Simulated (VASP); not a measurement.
Calculation: PBE GGA, VASP's PBE PAW potentials (set 64) (plane waves; VASP).

A VASP calculation is set up with these files.

### KPOINTS
```
Automatic mesh
0
Gamma
8 8 5
0 0 0
```

**POSCAR**
```
MnAs
5.8140
  0.3263157895  -0.5651953904   0.0000000000
  0.3263157895   0.5651953904   0.0000000000
  0.0000000000   0.0000000000   1.0000000000
Mn As
2 2
Direct
  0.0000000000   0.0000000000   0.5000000000
  0.0000000000   0.0000000000   0.0000000000
  0.3333330000   0.6666670000   0.2500000000
  0.6666670000   0.3333330000   0.7500000000
```

### INCAR
```
SYSTEM = MnAs
PREC = Accurate; ENCUT = 400; LREAL = .False.
LASPH = .True.
EDIFF = 1E-6; NELM = 100; ALGO = Normal
LMAXMIX = 4
ISMEAR = 1; SIGMA = 0.1
GGA = PE
ISPIN = 1
ISIF = 2
LWAVE = .False.; LCHARG = .False.; LORBIT = 10
```

POTCAR, in this order: Mn_pv As (PBE.64 set). Program: vasp_std.

Output of the run:

**OUTCAR**
```
 ion  position               nearest neighbor table
   1  0.000  0.000  0.500-   3 2.63   4 2.63   4 2.63   3 2.63   4 2.63   3 2.63   2 2.91   2 2.91
  LATTYP: Found a hexagonal cell.
 ALAT       =     3.7943993140
 C/A-ratio  =     1.5322583415
 Subroutine PRICEL returns:
 Original cell was already a primitive cell.
 Subroutine GETGRP returns: Found 24 space group operations
The static configuration has the point symmetry D_3d.
 The point group associated with its full space group is D_6h.
The dynamic configuration has the point symmetry D_3d.
 Subroutine INISYM returns: Found 24 space group operations
 Subroutine IBZKPT returns following result:
 Found     30 irreducible k-points:

 Following reciprocal coordinates:
            Coordinates               Weight
  0.000000  0.000000  0.000000      1.000000
  0.125000  0.000000  0.000000      6.000000
  0.250000  0.000000  0.000000      6.000000
  0.375000  0.000000  0.000000      6.000000
  0.500000  0.000000  0.000000      3.000000
  0.125000  0.125000  0.000000      6.000000
  0.250000  0.125000  0.000000     12.000000
  0.375000  0.125000  0.000000     12.000000
  0.250000  0.250000  0.000000      6.000000
  0.375000  0.250000  0.000000      6.000000
  0.000000  0.000000  0.200000      2.000000
  0.125000  0.000000  0.200000     12.000000
  0.250000  0.000000  0.200000     12.000000
  0.375000  0.000000  0.200000     12.000000
  0.500000  0.000000  0.200000      6.000000
  0.125000  0.125000  0.200000     12.000000
  0.250000  0.125000  0.200000     24.000000
  0.375000  0.125000  0.200000     24.000000
  0.250000  0.250000  0.200000     12.000000
  0.375000  0.250000  0.200000     12.000000
  0.000000  0.000000  0.400000      2.000000
  0.125000  0.000000  0.400000     12.000000
  0.250000  0.000000  0.400000     12.000000
  0.375000  0.000000  0.400000     12.000000
  0.500000  0.000000  0.400000      6.000000
  0.125000  0.125000  0.400000     12.000000
  0.250000  0.125000  0.400000     24.000000
  0.375000  0.125000  0.400000     24.000000
  0.250000  0.250000  0.400000     12.000000
  0.375000  0.250000  0.400000     12.000000
   k-points           NKPTS =     30   k-points in BZ     NKDIM =     30   number of bands    NBANDS=     22
   number of dos      NEDOS =    301   number of ions     NIONS =      4
   total plane-waves  NPLWV =  31360
   dimension x,y,z NGX =    28 NGY =   28 NGZ =   40
   dimension x,y,z NGXF=    56 NGYF=   56 NGZF=   80
   ions per type =               2   2
   PREC   = accura    normal or accurate (medium, high low for compatibility)
   ISTART =      0    job   : 0-new  1-cont  2-samecut
   ICHARG =      2    charge: 1-file 2-atom 10-const
   ISPIN  =      1    spin polarized calculation?
   LNONCOLLINEAR =      F non collinear calculations
   LSORBIT =      F    spin-orbit coupling
   INIWAV =      1    electr: 0-lowe 1-rand  2-diag
   ENCUT  =  400.0 eV  29.40 Ry    5.42 a.u.   6.19  6.19  9.48*2*pi/ulx,y,z
   NELM   =    100;   NELMIN=  2; NELMDL= -5     # of ELM steps
   EDIFF  = 0.1E-05   stopping-criterion for ELM
   LREAL  =      F    real-space projection
   NLSPLINE    = F    spline interpolate recip. space projectors
   LMAXMIX     =    4 max onsite mixed and CHGCAR
   VOSKOWN=      0    Vosko Wilk Nusair interpolation
   EDIFFG = 0.1E-04   stopping-criterion for IOM
   NSW    =      0    number of steps for IOM
   NBLOCK =      1;   KBLOCK =      1    inner block; outer block
   IBRION =     -1    ionic relax: 0-MD 1-quasi-New 2-CG
   NFREE  =      0    steps in history (QN), initial steepest desc. (CG)
   ISIF   =      2    stress and relaxation
   ISYM   =      2    0-nonsym 1-usesym 2-fastsym
   TEIN   =    0.0    initial temperature
...
```

File OSZICAR:
```
       N       E                     dE             d eps       ncg     rms          rms(c)
DAV:   1     0.278327188684E+03    0.27833E+03   -0.17858E+04  1536   0.144E+03
DAV:   2    -0.814059920111E+01   -0.28647E+03   -0.28154E+03  1326   0.407E+02
DAV:   3    -0.290299816211E+02   -0.20889E+02   -0.20499E+02  1784   0.105E+02
DAV:   4    -0.295960354799E+02   -0.56605E+00   -0.55619E+00  1558   0.154E+01
DAV:   5    -0.296105510063E+02   -0.14516E-01   -0.14472E-01  1584   0.275E+00    0.178E+01
DAV:   6    -0.378129295953E+02   -0.82024E+01   -0.14094E+02  1656   0.900E+01    0.377E+01
DAV:   7    -0.259325361829E+02    0.11880E+02   -0.94214E+01  1614   0.670E+01    0.380E+00
DAV:   8    -0.260127387734E+02   -0.80203E-01   -0.22809E+00  1422   0.826E+00    0.188E+00
DAV:   9    -0.259894578786E+02    0.23281E-01   -0.19998E-01  1776   0.301E+00    0.683E-01
DAV:  10    -0.259896353026E+02   -0.17742E-03   -0.76062E-03  1594   0.798E-01    0.144E-01
DAV:  11    -0.259894924179E+02    0.14288E-03   -0.16373E-03  1574   0.376E-01    0.596E-02
DAV:  12    -0.259894534297E+02    0.38988E-04   -0.20026E-04  1706   0.829E-02    0.198E-02
DAV:  13    -0.259894607807E+02   -0.73510E-05   -0.40814E-05  1502   0.353E-02    0.137E-02
DAV:  14    -0.259894569754E+02    0.38053E-05   -0.11394E-05  1506   0.185E-02    0.304E-03
DAV:  15    -0.259894567733E+02    0.20210E-06   -0.10401E-06   790   0.531E-03
   1 F= -.25989457E+02 E0= -.25989997E+02  d E =0.162045E-02
```

OUTCAR:
```
------------------------ aborting loop because EDIFF is reached ----------------------------------------
  FORCE on cell =-STRESS in cart. coord.  units (eV):
  Direction    XX          YY          ZZ          XY          YZ          ZX
  --------------------------------------------------------------------------------------
  Total      -10.0741167    -10.0741118    -11.3926970      0.0000000      0.0000000      0.0000000
  in kB     -222.6515797   -222.6514724   -251.7939861      0.0000000      0.0000000      0.0000000
  external PRESSURE =    -232.3656794 kB  Pullay stress =       0.0000000 kB
  volume of cell :       72.49
      direct lattice vectors                 reciprocal lattice vectors
     1.897200000 -3.286046000  0.000000000     0.263546279 -0.152158552  0.000000000
     1.897200000  3.286046000  0.000000000     0.263546279  0.152158552  0.000000000
     0.000000000  0.000000000  5.814000000     0.000000000  0.000000000  0.171998624
 POSITION                                       TOTAL-FORCE (eV/Angst)
 -----------------------------------------------------------------------------------
      0.00000      0.00000      2.90700         0.000000     -0.000000      0.000000
      0.00000      0.00000      0.00000         0.000000     -0.000000      0.000000
      1.89720      1.09535      1.45350        -0.000000     -0.000000      0.000000
      1.89720     -1.09535      4.36050         0.000000      0.000000      0.000000
 -----------------------------------------------------------------------------------
    total drift:                                0.000000      0.000000      0.000000
  FREE ENERGIE OF THE ION-ELECTRON SYSTEM (eV)
  ---------------------------------------------------
  free  energy   TOTEN  =       -25.9894567733 eV

  energy  without entropy=      -25.9910772250  energy(sigma->0) =      -25.98999692

 total charge

# of ion       s       p       d       tot
------------------------------------------
    1        0.248   6.186   5.120  11.555
    2        0.248   6.186   5.120  11.555
    3        1.214   1.417   0.050   2.681
    4        1.214   1.417   0.050   2.681
--------------------------------------------------
tot          2.925  15.206  10.340  28.471
```
(Selected blocks of OUTCAR.)

The compound is MnAs in the NiAs type structure. The cell was not relaxed at this level. The run is one of a series of settings (ISPIN = 1, the spin start removed against the base run), some of them coarse on purpose. The run is not spin-polarised, so no magnetic state was tried.
